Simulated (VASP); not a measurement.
The input files of a VASP run:

File POSCAR:
```
Er
1
    1.8156000000    -3.1447110000     0.0000000000
    1.8156000000     3.1447110000     0.0000000000
    0.0000000000     0.0000000000     5.7018000000
Er
2
Direct
  0.3333330000   0.6666670000   0.2500000000
  0.6666670000   0.3333330000   0.7500000000
```

**INCAR**
```
SYSTEM = Er
PREC = Accurate
ENCUT = 180
EDIFF = 1E-6
NELM = 100
ALGO = Normal
LREAL = .FALSE.
LASPH = .TRUE.
ISMEAR = 1
SIGMA = 0.1
GGA = PE
LMAXMIX = 6
LWAVE = .FALSE.
LCHARG = .FALSE.
ISIF = 3
IBRION = 2
NSW = 40
EDIFFG = -0.01
```

File KPOINTS:
```
Automatic mesh
0
Gamma
9 9 5
0 0 0
```

POTCAR, in this order: Er_3 (PBE.64 set). Program: vasp_std.

Task: Does this input run properly? What does VASP do?

Result: There is a fault: ENCUT is too low for a cell relaxation, so Pulay stress biases the volume. The run ends without an error. Against the sound run, the energy per atom (σ→0) rises by 0.012 eV/atom; the volume falls by 0.9 %.

File standard output:
```
...
DAV:   1    -0.932000257134E+01   -0.38566E+00   -0.68707E+00  1340   0.339E+01    0.370E+00
DAV:   2    -0.908323976387E+01    0.23676E+00   -0.62773E-01  1246   0.107E+01    0.169E+00
DAV:   3    -0.896614375809E+01    0.11710E+00   -0.28635E-01  1437   0.746E+00    0.642E-01
DAV:   4    -0.896670835765E+01   -0.56460E-03   -0.17199E-02  1529   0.153E+00    0.455E-01
DAV:   5    -0.896701472528E+01   -0.30637E-03   -0.19870E-03  1528   0.522E-01    0.520E-02
DAV:   6    -0.896696525373E+01    0.49472E-04   -0.22683E-04  1620   0.196E-01    0.274E-02
DAV:   7    -0.896697090491E+01   -0.56512E-05   -0.24053E-05  1527   0.514E-02    0.528E-03
DAV:   8    -0.896697577280E+01   -0.48679E-05   -0.13153E-06   844   0.232E-02    0.153E-03
DAV:   9    -0.896697677280E+01   -0.10000E-05   -0.40246E-07   693   0.162E-02    0.175E-03
DAV:  10    -0.896697691235E+01   -0.13955E-06   -0.33354E-07   673   0.162E-02
   2 F= -.89669769E+01 E0= -.89672682E+01  d E =-.326394E-01
 trial-energy change:   -0.032639  1 .order   -0.031087   -0.080054    0.017879
 step:   0.8308(harm=  0.8174)  dis= 0.00000  next Energy=    -8.968482 (dE=-0.341E-01)
 bond charge predicted
       N       E                     dE             d eps       ncg     rms          rms(c)
DAV:   1    -0.897870981708E+01   -0.11733E-01   -0.19557E-01  1340   0.528E+00    0.647E-01
DAV:   2    -0.897195738751E+01    0.67524E-02   -0.18830E-02  1334   0.195E+00    0.286E-01
DAV:   3    -0.896856744654E+01    0.33899E-02   -0.77438E-03  1467   0.124E+00    0.964E-02
DAV:   4    -0.896853936471E+01    0.28082E-04   -0.54553E-04  1505   0.286E-01    0.688E-02
DAV:   5    -0.896855563623E+01   -0.16272E-04   -0.59697E-05  1541   0.921E-02    0.836E-03
DAV:   6    -0.896855320052E+01    0.24357E-05   -0.62170E-06  1388   0.325E-02    0.401E-03
DAV:   7    -0.896855043885E+01    0.27617E-05   -0.45418E-07   584   0.963E-03    0.721E-04
DAV:   8    -0.896854980919E+01    0.62966E-06   -0.17027E-07   568   0.111E-02
   3 F= -.89685498E+01 E0= -.89688156E+01  d E =-.342123E-01
 curvature:  -0.41 expect dE=-0.612E-04 dE for cont linesearch -0.122E-05
 ZBRENT: interpolating
 opt :   0.8142  next Energy=    -8.968551 (dE=-0.342E-01)
 bond charge predicted
       N       E                     dE             d eps       ncg     rms          rms(c)
DAV:   1    -0.896863786801E+01   -0.87429E-04   -0.18499E-03  1350   0.520E-01    0.637E-02
DAV:   2    -0.896857401818E+01    0.63850E-04   -0.17809E-04  1292   0.187E-01    0.282E-02
DAV:   3    -0.896854195648E+01    0.32062E-04   -0.76242E-05  1464   0.122E-01    0.953E-03
DAV:   4    -0.896854029933E+01    0.16572E-05   -0.46427E-06  1113   0.276E-02    0.691E-03
DAV:   5    -0.896854085621E+01   -0.55688E-06   -0.49882E-07   636   0.107E-02
   4 F= -.89685409E+01 E0= -.89688023E+01  d E =-.342033E-01
 curvature:  -0.41 expect dE=-0.676E-04 dE for cont linesearch -0.771E-05
 ZBRENT: accuracy reached
 trial: gam=-0.01323 g(F)=  0.235E-41 g(S)=  0.164E-03 ort = 0.122E-02 (trialstep = 0.963E+00)
 search vector abs. value=  0.146E-03
 bond charge predicted
       N       E                     dE             d eps       ncg     rms          rms(c)
DAV:   1    -0.896883566403E+01   -0.29536E-03   -0.10387E-02  1397   0.111E+00    0.754E-02
DAV:   2    -0.896869841522E+01    0.13725E-03   -0.27441E-04  1537   0.201E-01    0.408E-02
DAV:   3    -0.896863147675E+01    0.66938E-04   -0.77279E-05  1682   0.953E-02    0.191E-02
DAV:   4    -0.896863189148E+01   -0.41474E-06   -0.12537E-05  1324   0.286E-02    0.896E-03
DAV:   5    -0.896863182242E+01    0.69064E-07   -0.28565E-07   603   0.110E-02
   5 F= -.89686318E+01 E0= -.89688410E+01  d E =-.909662E-04
 trial-energy change:   -0.000091  1 .order   -0.000093   -0.000142   -0.000044
 step:   1.3918(harm=  1.3918)  dis= 0.00000  next Energy=    -8.968644 (dE=-0.103E-03)
 bond charge predicted
       N       E                     dE             d eps       ncg     rms          rms(c)
DAV:   1    -0.896867953196E+01   -0.47640E-04   -0.20503E-03  1397   0.493E-01    0.333E-02
DAV:   2    -0.896865215355E+01    0.27378E-04   -0.54161E-05  1524   0.891E-02    0.180E-02
DAV:   3    -0.896863974512E+01    0.12408E-04   -0.15575E-05  1682   0.422E-02    0.850E-03
DAV:   4    -0.896863988802E+01   -0.14291E-06   -0.20689E-06   778   0.125E-02
   6 F= -.89686399E+01 E0= -.89688221E+01  d E =-.990318E-04
 curvature:  -0.69 expect dE=-0.113E-04 dE for cont linesearch -0.130E-07
 trial: gam= 0.01836 g(F)=  0.156E-42 g(S)=  0.165E-04 ort =-0.166E-05 (trialstep = 0.105E+01)
 search vector abs. value=  0.165E-04
 reached required accuracy - stopping structural energy minimisation
```

### OUTCAR
```
------------------------ aborting loop because EDIFF is reached ----------------------------------------
  FORCE on cell =-STRESS in cart. coord.  units (eV):
  Direction    XX          YY          ZZ          XY          YZ          ZX
  --------------------------------------------------------------------------------------
  Total       -0.0146860     -0.0146860     -0.0158854      0.0000000     -0.0000000      0.0000000
  in kB       -0.3844478     -0.3844477     -0.4158436      0.0000000     -0.0000000      0.0000000
  external PRESSURE =      -0.3949130 kB  Pullay stress =       0.0000000 kB
  volume of cell :       61.20
      direct lattice vectors                 reciprocal lattice vectors
     1.783605368 -3.089294696  0.000000000     0.280331069 -0.161849240  0.000000000
     1.783605368  3.089294696 -0.000000000     0.280331069  0.161849240 -0.000000000
     0.000000000  0.000000000  5.553797476     0.000000000  0.000000000  0.180056980
 POSITION                                       TOTAL-FORCE (eV/Angst)
 -----------------------------------------------------------------------------------
      1.78361      1.02977      1.38845        -0.000000      0.000000      0.000000
      1.78361     -1.02977      4.16535         0.000000     -0.000000      0.000000
 -----------------------------------------------------------------------------------
    total drift:                                0.000002      0.000087     -0.000012
  FREE ENERGIE OF THE ION-ELECTRON SYSTEM (eV)
  ---------------------------------------------------
  free  energy   TOTEN  =        -8.9686398880 eV

  energy  without entropy=       -8.9691865707  energy(sigma->0) =       -8.96882212

 reached required accuracy - stopping structural energy minimisation
```
(Selected blocks of OUTCAR.)

To mend it, set ENCUT = 400.

The mended run (PBE GGA, plane waves, VASP's PBE PAW potentials (set 64)) converges, and its OSZICAR ends with
```
   6 F= -.89917932E+01 E0= -.89919082E+01  d E =-.116581E-03
```

The crystal is Er metal in the hcp structure. The 4f electrons are frozen in the core of the lanthanide potential, so the 4f levels and their magnetism are missing.
